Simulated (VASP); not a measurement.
Level of theory: PBE GGA, VASP's PBE PAW potentials (set 64) (plane waves; VASP).

The input files of a VASP run:

**INCAR**
```
ALGO=Normal
EDIFF=1E-7
ENCUT=520
GGA=PE
ICHARG=11
ISMEAR=0
LASPH=.TRUE.
LCHARG=.FALSE.
LMAXMIX=6
LORBIT=11
LREAL=.FALSE.
LWAVE=.FALSE.
NELM=100
PREC=Accurate
SIGMA=0.05
SYSTEM=Lu
```

File POSCAR:
```
Lu
1
    1.7568431298    -3.0429416495    -0.0000000000
    1.7568431298     3.0429416495     0.0000000000
   -0.0000000000    -0.0000000000     5.4846547956
Lu
2
Direct
  0.3333330000   0.6666670000   0.2500000000
  0.6666670000   0.3333330000   0.7500000000
```

### KPOINTS
```
k-points along high-symmetry lines
10
Line-mode
Reciprocal
  0.000000   0.000000   0.000000 ! GAMMA
 -0.000000   0.500000   0.000000 ! M

 -0.000000   0.500000   0.000000 ! M
 -0.333333   0.666667   0.000000 ! K

 -0.333333   0.666667   0.000000 ! K
  0.000000   0.000000   0.000000 ! GAMMA

  0.000000   0.000000   0.000000 ! GAMMA
  0.000000   0.000000   0.500000 ! A

  0.000000   0.000000   0.500000 ! A
 -0.000000   0.500000   0.500000 ! L

 -0.000000   0.500000   0.500000 ! L
 -0.333333   0.666667   0.500000 ! H

 -0.333333   0.666667   0.500000 ! H
  0.000000   0.000000   0.500000 ! A

 -0.000000   0.500000   0.500000 ! L
 -0.000000   0.500000   0.000000 ! M

 -0.333333   0.666667   0.500000 ! H
 -0.333333   0.666667   0.000000 ! K
```

POTCAR, in this order: Lu_3 (PBE.64 set). Program: vasp_std. Read from the step before: CHGCAR.

What VASP printed:

OSZICAR:
```
       N       E                     dE             d eps       ncg     rms          rms(c)
DAV:   1     0.455471109627E+02    0.45547E+02   -0.87585E+03  4102   0.149E+03
DAV:   2    -0.652302778974E+01   -0.52070E+02   -0.50724E+02  4020   0.709E+02
DAV:   3    -0.901638931116E+01   -0.24934E+01   -0.23333E+01  4126   0.647E+01
DAV:   4    -0.915319879120E+01   -0.13681E+00   -0.13146E+00  4340   0.105E+01
DAV:   5    -0.915755623630E+01   -0.43574E-02   -0.42580E-02  3971   0.172E+00
DAV:   6    -0.915770665995E+01   -0.15042E-03   -0.14957E-03  3895   0.361E-01
DAV:   7    -0.915771395009E+01   -0.72901E-05   -0.72876E-05  4005   0.711E-02
DAV:   8    -0.915771448497E+01   -0.53488E-06   -0.53475E-06  3116   0.172E-02
DAV:   9    -0.915771453832E+01   -0.53350E-07   -0.53567E-07  2600   0.661E-03
   1 F= -.91577145E+01 E0= -.91558314E+01  d E =-.376636E-02
```

File OUTCAR:
```
 val. band max:        2.8684131196   @ k =   0.0000   0.3333   0.0000

 cond. band min:       2.8852508645   @ k =  -0.2593   0.5185   0.5000



 k-point     1 :       0.0000    0.0000    0.0000
  band No.  band energies     occupation
      1     -24.2447      2.00000
      2     -23.8257      2.00000
      3     -23.8257      2.00000
      4     -23.7418      2.00000
      5     -23.7418      2.00000
      6     -23.7058      2.00000
      7      -3.2358      2.00000
      8       0.4060      2.00000
      9       3.4752      0.00000
     10       4.9938      0.00000
     11       4.9955      0.00000
     12       5.4401      0.00000
     13       5.7326      0.00000

 k-point     2 :       0.0000    0.0556    0.0000
  band No.  band energies     occupation
      1     -24.2398      2.00000
      2     -23.8353      2.00000
      3     -23.8291      2.00000
      4     -23.7521      2.00000
      5     -23.7430      2.00000
      6     -23.7082      2.00000
      7      -3.1622      2.00000
      8       0.4808      2.00000
      9       3.4197      0.00000
     10       4.7667      0.00000
     11       5.0639      0.00000
     12       5.5986      0.00000
     13       5.6872      0.00000

 k-point     3 :       0.0000    0.1111    0.0000
  band No.  band energies     occupation
      1     -24.2254      2.00000
      2     -23.8632      2.00000
      3     -23.8386      2.00000
      4     -23.7815      2.00000
      5     -23.7468      2.00000
      6     -23.7154      2.00000
      7      -2.9449      2.00000
      8       0.6980      2.00000
      9       3.2653      0.00000
     10       4.3554      0.00000
     11       5.2746      0.00000
     12       5.3681      0.00000
     13       5.8916      0.00000

 k-point     4 :       0.0000    0.1667    0.0000
  band No.  band energies     occupation
      1     -24.2023      2.00000
      2     -23.9060      2.00000
      3     -23.8530      2.00000
      4     -23.8258      2.00000
...
```

The density is held fixed in this step, so its total energy and stress have no physical meaning.

The crystal is elemental Lu in the hcp structure, a metal: the printed valence band maximum and conduction band minimum are only the levels nearest the Fermi level on these k-points, not the edges of a gap. The Lu_3 potential keeps the filled 4f shell in the core, so no 4f bands appear. It was relaxed first.
